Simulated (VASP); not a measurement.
Given:

```
BP
1.0
    4.54626     0.00000     0.00000
    0.00000     3.21469     0.00000
    0.00000     0.00000    24.66475
P B
6 6
Direct
  0.24696   0.00000   0.66846
  0.26147   0.00000   0.53301
  0.76694   0.50000   0.59799
  0.26694   0.00000   0.40201
  0.76147   0.50000   0.46699
  0.74696   0.50000   0.33154
  0.45390   0.50000   0.64881
  0.01017   0.00000   0.59830
  0.51056   0.50000   0.53219
  0.01056   0.00000   0.46781
  0.51017   0.50000   0.40170
  0.95390   0.00000   0.35119
```

The numbers are results of PBE GGA, VASP's PBE PAW potentials (set 64) (plane waves; VASP), not measurements. Run with PREC = Normal, 450 eV cut-off, 5×6×1 Γ-centred mesh, Gaussian smearing of 0.050 eV, potentials P B.

Problem. What does the run give for the energy per atom (σ→0)?

Solution. 
```
Item                            Value
---------------------  --------------
energy per atom (σ→0)  -6.169 eV/atom
```

Total energies compare only between runs with the same potentials, cut-off and functional.

The cell is a thin slab with vacuum, built from BP (zinc blende): (110) face.
